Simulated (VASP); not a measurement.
Level of theory: LDA (Ceperley-Alder, Perdew-Zunger), VASP's LDA PAW potentials (set 64) (plane waves; VASP 6.6.1).

VASP ran on this input, but with the same cell written at a POSCAR scaling factor of 1. The Cartesian q-points belong to that form and are in 1/Å (without the 2π). With the scaling factor shown below, they would have to be multiplied by it.

File POSCAR:
```
Cu
9.8883050
  0.0000000000   0.7071067817   0.7071067817
  0.7071067817   0.0000000000   0.7071067817
  0.7071067817   0.7071067817   0.0000000000
Cu
64
Cartesian
  0.0000000000   0.0000000000   0.0000000000
  0.1767766954   0.1767766954   0.0000000000
  0.3535533909   0.3535533909   0.0000000000
  0.5303300863   0.5303300863   0.0000000000
  0.1767766954   0.0000000000   0.1767766954
  0.3535533909   0.1767766954   0.1767766954
  0.5303300863   0.3535533909   0.1767766954
  0.7071067817   0.5303300863   0.1767766954
  0.3535533909   0.0000000000   0.3535533909
  0.5303300863   0.1767766954   0.3535533909
  0.7071067817   0.3535533909   0.3535533909
  0.8838834771   0.5303300863   0.3535533909
  0.5303300863   0.0000000000   0.5303300863
  0.7071067817   0.1767766954   0.5303300863
  0.8838834771   0.3535533909   0.5303300863
  1.0606601726   0.5303300863   0.5303300863
  0.0000000000   0.1767766954   0.1767766954
  0.1767766954   0.3535533909   0.1767766954
  0.3535533909   0.5303300863   0.1767766954
  0.5303300863   0.7071067817   0.1767766954
  0.1767766954   0.1767766954   0.3535533909
  0.3535533909   0.3535533909   0.3535533909
  0.5303300863   0.5303300863   0.3535533909
  0.7071067817   0.7071067817   0.3535533909
  0.3535533909   0.1767766954   0.5303300863
  0.5303300863   0.3535533909   0.5303300863
  0.7071067817   0.5303300863   0.5303300863
  0.8838834771   0.7071067817   0.5303300863
  0.5303300863   0.1767766954   0.7071067817
  0.7071067817   0.3535533909   0.7071067817
  0.8838834771   0.5303300863   0.7071067817
  1.0606601726   0.7071067817   0.7071067817
  0.0000000000   0.3535533909   0.3535533909
  0.1767766954   0.5303300863   0.3535533909
  0.3535533909   0.7071067817   0.3535533909
  0.5303300863   0.8838834771   0.3535533909
  0.1767766954   0.3535533909   0.5303300863
  0.3535533909   0.5303300863   0.5303300863
  0.5303300863   0.7071067817   0.5303300863
  0.7071067817   0.8838834771   0.5303300863
  0.3535533909   0.3535533909   0.7071067817
  0.5303300863   0.5303300863   0.7071067817
  0.7071067817   0.7071067817   0.7071067817
  0.8838834771   0.8838834771   0.7071067817
  0.5303300863   0.3535533909   0.8838834771
  0.7071067817   0.5303300863   0.8838834771
  0.8838834771   0.7071067817   0.8838834771
  1.0606601726   0.8838834771   0.8838834771
  0.0000000000   0.5303300863   0.5303300863
  0.1767766954   0.7071067817   0.5303300863
  0.3535533909   0.8838834771   0.5303300863
  0.5303300863   1.0606601726   0.5303300863
  0.1767766954   0.5303300863   0.7071067817
  0.3535533909   0.7071067817   0.7071067817
  0.5303300863   0.8838834771   0.7071067817
  0.7071067817   1.0606601726   0.7071067817
  0.3535533909   0.5303300863   0.8838834771
  0.5303300863   0.7071067817   0.8838834771
  0.7071067817   0.8838834771   0.8838834771
  0.8838834771   1.0606601726   0.8838834771
  0.5303300863   0.5303300863   1.0606601726
  0.7071067817   0.7071067817   1.0606601726
  0.8838834771   0.8838834771   1.0606601726
  1.0606601726   1.0606601726   1.0606601726
```

KPOINTS:
```
Regular mesh
0
Gamma
  4 4 4
```

File QPOINTS:
```
k-points along high-symmetry lines
13
Line-mode
Cartesian
  0.000000   0.000000   0.000000 ! GAMMA
  0.000000   0.286038  -0.000000 ! X

  0.000000   0.286038  -0.000000 ! X
  0.071509   0.286038   0.071509 ! U

  0.214528   0.214528  -0.000000 ! K
  0.000000   0.000000   0.000000 ! GAMMA

  0.000000   0.000000   0.000000 ! GAMMA
  0.143019   0.143019   0.143019 ! L

  0.143019   0.143019   0.143019 ! L
  0.143019   0.286038  -0.000000 ! W

  0.143019   0.286038  -0.000000 ! W
  0.000000   0.286038  -0.000000 ! X
```

INCAR:
```
SYSTEM = Cu
PREC = Accurate
ENCUT = 400
EDIFF = 1E-7
NELM = 100
ALGO = Normal
LREAL = .FALSE.
LASPH = .TRUE.
ISMEAR = 1
SIGMA = 0.1
LMAXMIX = 4
LWAVE = .FALSE.
LCHARG = .FALSE.
IBRION = 6
NFREE = 2
POTIM = 0.015
NSW = 1
ISIF = 2
LPHON_DISPERSION = .TRUE.
```

POTCAR, in this order: Cu (LDA.64 set). Program: vasp_std.

The run wrote:

### OUTCAR
```
 ion  position               nearest neighbor table
   1  0.000  0.000  0.000-   2 2.47   4 2.47   5 2.47   8 2.47  13 2.47  14 2.47  17 2.47  20 2.47
                            29 2.47  49 2.47  50 2.47  53 2.47
   2  0.000  0.000  0.250-   1 2.47   3 2.47   5 2.47   6 2.47  14 2.47  15 2.47  17 2.47  18 2.47
                            30 2.47  50 2.47  51 2.47  54 2.47
   3  0.000  0.000  0.500-   2 2.47   4 2.47   6 2.47   7 2.47  15 2.47  16 2.47  18 2.47  19 2.47
                            31 2.47  51 2.47  52 2.47  55 2.47
   4  0.000  0.000  0.750-   1 2.47   3 2.47   7 2.47   8 2.47  13 2.47  16 2.47  19 2.47  20 2.47
                            32 2.47  49 2.47  52 2.47  56 2.47
   5  0.000  0.250  0.000-   1 2.47   2 2.47   6 2.47   8 2.47   9 2.47  12 2.47  17 2.47  21 2.47
                            24 2.47  53 2.47  54 2.47  57 2.47
   6  0.000  0.250  0.250-   2 2.47   3 2.47   5 2.47   7 2.47   9 2.47  10 2.47  18 2.47  21 2.47
                            22 2.47  54 2.47  55 2.47  58 2.47
   7  0.000  0.250  0.500-   3 2.47   4 2.47   6 2.47   8 2.47  10 2.47  11 2.47  19 2.47  22 2.47
                            23 2.47  55 2.47  56 2.47  59 2.47
   8  0.000  0.250  0.750-   1 2.47   4 2.47   5 2.47   7 2.47  11 2.47  12 2.47  20 2.47  23 2.47
                            24 2.47  53 2.47  56 2.47  60 2.47
   9  0.000  0.500  0.000-   5 2.47   6 2.47  10 2.47  12 2.47  13 2.47  16 2.47  21 2.47  25 2.47
                            28 2.47  57 2.47  58 2.47  61 2.47
  10  0.000  0.500  0.250-   6 2.47   7 2.47   9 2.47  11 2.47  13 2.47  14 2.47  22 2.47  25 2.47
                            26 2.47  58 2.47  59 2.47  62 2.47
  11  0.000  0.500  0.500-   7 2.47   8 2.47  10 2.47  12 2.47  14 2.47  15 2.47  23 2.47  26 2.47
                            27 2.47  59 2.47  60 2.47  63 2.47
  12  0.000  0.500  0.750-   5 2.47   8 2.47   9 2.47  11 2.47  15 2.47  16 2.47  24 2.47  27 2.47
                            28 2.47  57 2.47  60 2.47  64 2.47
...
```

OSZICAR:
```
       N       E                     dE             d eps       ncg     rms          rms(c)
DAV:   1     0.763167925741E+04    0.76317E+04   -0.22000E+05  6752   0.257E+03
DAV:   2     0.128872010365E+04   -0.63430E+04   -0.61213E+04  6752   0.613E+02
DAV:   3    -0.205124702624E+03   -0.14938E+04   -0.13998E+04  6752   0.303E+02
DAV:   4    -0.361692574329E+03   -0.15657E+03   -0.14467E+03  7144   0.129E+02
DAV:   5    -0.366305789702E+03   -0.46132E+01   -0.45884E+01  7392   0.279E+01    0.642E+01
DAV:   6    -0.320208538529E+03    0.46097E+02   -0.60687E+02  7496   0.135E+02    0.273E+01
DAV:   7    -0.302012037948E+03    0.18197E+02   -0.10501E+02  7520   0.549E+01    0.379E+00
DAV:   8    -0.301434213822E+03    0.57782E+00   -0.33305E+00  7888   0.610E+00    0.336E+00
DAV:   9    -0.301223840766E+03    0.21037E+00   -0.39833E-01  7528   0.338E+00    0.484E-01
DAV:  10    -0.301219274143E+03    0.45666E-02   -0.33263E-02  9216   0.454E-01    0.751E-02
DAV:  11    -0.301219383266E+03   -0.10912E-03   -0.93201E-04  8224   0.789E-02    0.316E-02
DAV:  12    -0.301219377610E+03    0.56558E-05   -0.17489E-04  8064   0.668E-02    0.227E-02
DAV:  13    -0.301219370130E+03    0.74800E-05   -0.25280E-05  7248   0.265E-02    0.751E-03
DAV:  14    -0.301219369261E+03    0.86875E-06   -0.46533E-06  8144   0.100E-02    0.246E-04
DAV:  15    -0.301219369303E+03   -0.42230E-07   -0.37479E-07  5392   0.174E-03
   1 F= -.30121937E+03 E0= -.30122099E+03  d E =0.484743E-02
 Found     1 degrees of freedom:
       N       E                     dE             d eps       ncg     rms          rms(c)
DAV:   1    -0.301216141131E+03    0.32281E-02   -0.12744E+00 11256   0.185E+00    0.759E-02
DAV:   2    -0.301218506476E+03   -0.23653E-02   -0.24696E-02 16528   0.526E-01    0.910E-02
DAV:   3    -0.301218477315E+03    0.29160E-04   -0.65702E-04 11882   0.228E-01    0.681E-02
DAV:   4    -0.301218436667E+03    0.40649E-04   -0.11323E-04 12984   0.985E-02    0.580E-02
DAV:   5    -0.301218365021E+03    0.71646E-04   -0.22728E-04 20136   0.109E-01    0.275E-02
DAV:   6    -0.301218355999E+03    0.90223E-05   -0.33714E-05 11978   0.111E-01    0.138E-02
DAV:   7    -0.301218353484E+03    0.25144E-05   -0.12062E-05 14288   0.330E-02    0.535E-03
DAV:   8    -0.301218353473E+03    0.11394E-07   -0.48125E-06 15434   0.149E-02    0.319E-03
DAV:   9    -0.301218353385E+03    0.88243E-07   -0.99587E-07 12082   0.102E-02
   2 F= -.30121835E+03 E0= -.30121997E+03  d E =0.484638E-02
       N       E                     dE             d eps       ncg     rms          rms(c)
DAV:   1    -0.301210427303E+03    0.79262E-02   -0.44430E+00 11272   0.332E+00    0.156E-01
DAV:   2    -0.301218940675E+03   -0.85134E-02   -0.89776E-02 16600   0.103E+00    0.192E-01
DAV:   3    -0.301218812222E+03    0.12845E-03   -0.33551E-03 11696   0.539E-01    0.133E-01
DAV:   4    -0.301218622448E+03    0.18977E-03   -0.58120E-04 13280   0.183E-01    0.105E-01
DAV:   5    -0.301218390767E+03    0.23168E-03   -0.83014E-04 20432   0.247E-01    0.510E-02
DAV:   6    -0.301218357109E+03    0.33658E-04   -0.14844E-04 12104   0.226E-01    0.183E-02
DAV:   7    -0.301218353913E+03    0.31966E-05   -0.43581E-05 14616   0.461E-02    0.886E-03
DAV:   8    -0.301218353695E+03    0.21759E-06   -0.10806E-05 11784   0.298E-02    0.563E-03
DAV:   9    -0.301218353383E+03    0.31163E-06   -0.40412E-06 16800   0.157E-02    0.185E-03
DAV:  10    -0.301218353367E+03    0.15934E-07   -0.47808E-07 11546   0.837E-03
   3 F= -.30121835E+03 E0= -.30121997E+03  d E =0.484642E-02
```

**OUTCAR**
```
------------------------ aborting loop because EDIFF is reached ----------------------------------------
  FORCE on cell =-STRESS in cart. coord.  units (eV):
  Direction    XX          YY          ZZ          XY          YZ          ZX
  --------------------------------------------------------------------------------------
  Total       16.8071493     16.8068455     16.8068455     -0.0000000      0.0000000      0.0000000
  in kB       39.3871063     39.3863946     39.3863946     -0.0000000      0.0000000      0.0000000
  external PRESSURE =      39.3866318 kB  Pullay stress =       0.0000000 kB
  volume of cell :      683.68
      direct lattice vectors                 reciprocal lattice vectors
     0.000000000  6.992087525  6.992087525    -0.071509402  0.071509402  0.071509402
     6.992087525  0.000000000  6.992087525     0.071509402 -0.071509402  0.071509402
     6.992087525  6.992087525  0.000000000     0.071509402  0.071509402 -0.071509402
 POSITION                                       TOTAL-FORCE (eV/Angst)
 -----------------------------------------------------------------------------------
     -0.01500      0.00000      0.00000         0.134961      0.000000      0.000000
      1.74802      1.74802      0.00000        -0.016841     -0.019062      0.000000
      3.49604      3.49604      0.00000        -0.000131     -0.000439      0.000000
      5.24407      5.24407      0.00000        -0.017643     -0.020198      0.000000
      1.74802      0.00000      1.74802        -0.016841      0.000000     -0.019062
      3.49604      1.74802      1.74802        -0.000645     -0.000281     -0.000281
      5.24407      3.49604      1.74802        -0.000135     -0.000274      0.000167
      6.99209      5.24407      1.74802         0.002614      0.000047     -0.000047
      3.49604      0.00000      3.49604        -0.000131      0.000000     -0.000439
      5.24407      1.74802      3.49604        -0.000135      0.000167     -0.000274
      6.99209      3.49604      3.49604         0.000207      0.000000      0.000000
      8.74011      5.24407      3.49604        -0.000181      0.000218     -0.000255
      5.24407      0.00000      5.24407        -0.017643      0.000000     -0.020198
      6.99209      1.74802      5.24407         0.002614     -0.000047      0.000047
      8.74011      3.49604      5.24407        -0.000181     -0.000255      0.000218
     10.48813      5.24407      5.24407        -0.000651     -0.000239     -0.000239
      0.00000      1.74802      1.74802         0.002614     -0.000047     -0.000047
      1.74802      3.49604      1.74802        -0.000181     -0.000255     -0.000218
      3.49604      5.24407      1.74802        -0.000651     -0.000239      0.000239
      5.24407      6.99209      1.74802        -0.017643      0.000000      0.020198
      1.74802      1.74802      3.49604        -0.000181     -0.000218     -0.000255
      3.49604      3.49604      3.49604         0.000449      0.000000      0.000000
      5.24407      5.24407      3.49604        -0.000135     -0.000167      0.000274
      6.99209      6.99209      3.49604         0.000342      0.000000     -0.000007
      3.49604      1.74802      5.24407        -0.000651      0.000239     -0.000239
      5.24407      3.49604      5.24407        -0.000135      0.000274     -0.000167
      6.99209      5.24407      5.24407        -0.000379      0.000029      0.000029
      8.74011      6.99209      5.24407         0.000158      0.000000      0.000066
      5.24407      1.74802      6.99209        -0.017643      0.020198      0.000000
      6.99209      3.49604      6.99209         0.000342     -0.000007      0.000000
      8.74011      5.24407      6.99209         0.000158      0.000066      0.000000
     10.48813      6.99209      6.99209        -0.001408      0.000000      0.000000
      0.00000      3.49604      3.49604         0.000207      0.000000      0.000000
      1.74802      5.24407      3.49604        -0.000181      0.000218      0.000255
      3.49604      6.99209      3.49604        -0.000131      0.000000      0.000439
      5.24407      8.74011      3.49604        -0.000135      0.000167      0.000274
      1.74802      3.49604      5.24407        -0.000181      0.000255      0.000218
      3.49604      5.24407      5.24407        -0.000645      0.000281      0.000281
      5.24407      6.99209      5.24407         0.000216      0.000000     -0.000017
      6.99209      8.74011      5.24407        -0.000379     -0.000029      0.000029
      3.49604      3.49604      6.99209        -0.000131      0.000439      0.000000
      5.24407      5.24407      6.99209         0.000216     -0.000017      0.000000
      6.99209      6.99209      6.99209         0.000884      0.000000      0.000000
      8.74011      8.74011      6.99209         0.000158     -0.000066      0.000000
      5.24407      3.49604      8.74011        -0.000135      0.000274      0.000167
      6.99209      5.24407      8.74011        -0.000379      0.000029     -0.000029
      8.74011      6.99209      8.74011         0.000158      0.000000     -0.000066
     10.48813      8.74011      8.74011        -0.000651      0.000239      0.000239
      0.00000      5.24407      5.24407         0.002614      0.000047      0.000047
      1.74802      6.99209      5.24407        -0.016841      0.000000      0.019062
      3.49604      8.74011      5.24407        -0.000645     -0.000281      0.000281
      5.24407     10.48813      5.24407        -0.000135     -0.000274     -0.000167
      1.74802      5.24407      6.99209        -0.016841      0.019062      0.000000
      3.49604      6.99209      6.99209        -0.001386      0.000000      0.000000
      5.24407      8.74011      6.99209         0.000216      0.000017      0.000000
      6.99209     10.48813      6.99209         0.000342      0.000007      0.000000
      3.49604      5.24407      8.74011        -0.000645      0.000281     -0.000281
      5.24407      6.99209      8.74011         0.000216      0.000000      0.000017
      6.99209      8.74011      8.74011        -0.000379     -0.000029     -0.000029
      8.74011     10.48813      8.74011        -0.000181      0.000255     -0.000218
      5.24407      5.24407     10.48813        -0.000135     -0.000167     -0.000274
      6.99209      6.99209     10.48813         0.000342      0.000000      0.000007
      8.74011      8.74011     10.48813        -0.000181     -0.000218      0.000255
     10.48813     10.48813     10.48813         0.000449     -0.000000      0.000000
 -----------------------------------------------------------------------------------
    total drift:                                0.000514      0.000001      0.000001
  FREE ENERGIE OF THE ION-ELECTRON SYSTEM (eV)
  ---------------------------------------------------
  free  energy   TOTEN  =      -301.2183533675 eV

  energy  without entropy=     -301.2231997922  energy(sigma->0) =     -301.21996884
```
(Selected blocks of OUTCAR.)

The cell is a supercell, built from Cu (fcc) and held at a slightly compressed volume, hence the positive pressure.
